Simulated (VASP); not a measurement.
A VASP calculation is set up with these files.

### INCAR
```
NSW = 50   ! most ionic steps
SYSTEM = LuIr2
LWAVE = .FALSE.
NELM = 100
LMAXMIX = 6
LREAL = .FALSE.   ! projection in real space or not
GGA = PS
LCHARG = .FALSE.
ISMEAR = -1   ! Fermi-Dirac
EDIFF = 1E-6   ! SCF stop (eV)
ISIF = 3   ! ions, shape and volume
ALGO = Normal   ! blocked Davidson
LASPH = .TRUE.   ! aspherical one-centre terms
PREC = Accurate
EDIFFG = -0.01   ! ionic stop
SIGMA = 0.136   ! width (eV)
ENCUT = 300
IBRION = 2   ! conjugate gradients
```

### POSCAR
```
LuIr2
1
    0.0000000000     3.6889360000     3.6889360000
    3.6889360000     0.0000000000     3.6889360000
    3.6889360000     3.6889360000     0.0000000000
Lu Ir
2 4
Direct
  0.7500000000   0.7500000000   0.7500000000
  0.5000000000   0.5000000000   0.5000000000
  0.1250000000   0.6250000000   0.1250000000
  0.1250000000   0.1250000000   0.1250000000
  0.6250000000   0.1250000000   0.1250000000
  0.1250000000   0.1250000000   0.6250000000
```

KPOINTS:
```
Automatic mesh
0
G
 6 6 6
0 0 0
```

POTCAR, in this order: Lu_3 Ir (PBE.64 set). Program: vasp_std.

### Question
Translate this PBEsol calculation to the unnamed code.

### Answer
One equivalent input (not run):
Unnamed-code input:
```yaml
crystal:
  lattice:
    - [0.0000000, 3.6889360, 3.6889360]
    - [3.6889360, 0.0000000, 3.6889360]
    - [3.6889360, 3.6889360, 0.0000000]
  atoms:
    - { symbol: Lu, position: [0.7500000, 0.7500000, 0.7500000] }
    - { symbol: Lu, position: [0.5000000, 0.5000000, 0.5000000] }
    - { symbol: Ir, position: [0.1250000, 0.6250000, 0.1250000] }
    - { symbol: Ir, position: [0.1250000, 0.1250000, 0.1250000] }
    - { symbol: Ir, position: [0.6250000, 0.1250000, 0.1250000] }
    - { symbol: Ir, position: [0.1250000, 0.1250000, 0.6250000] }
kpoints:
  mp_grid: { grid: [6, 6, 6] }
hamiltonian:
  xc: pbesol
  pseudopotentials: { kind: paw }
scf:
  occupations: { method: fermi_dirac, width: 0.136 }
  max_iter: 100
relax:
  max_steps: 50
  f_tol: 0.01
  cell: {}
output: { forces: true, stress: true, eigenvalues: true }
```
Limits of the translation: each code has its own PAW files, so the cut-off isn't converted (ENCUT is set for VASP's; basis.ecutwfc is left out, and the unnamed code then takes the one that its files recommend); the unnamed code stops its SCF on the density residual and VASP on the energy change (EDIFF).

The structure comes from a computed database's LuIr2 entry (Fd-3m); how it stands against other phases isn't given here. This run relaxes it. Symmetry was kept, so distortions that lower it aren't found. The run is one of a series of settings (EDIFFG = -0.01, IBRION = 2, ISIF = 3, NSW = 50 against the base run), some of them coarse on purpose.
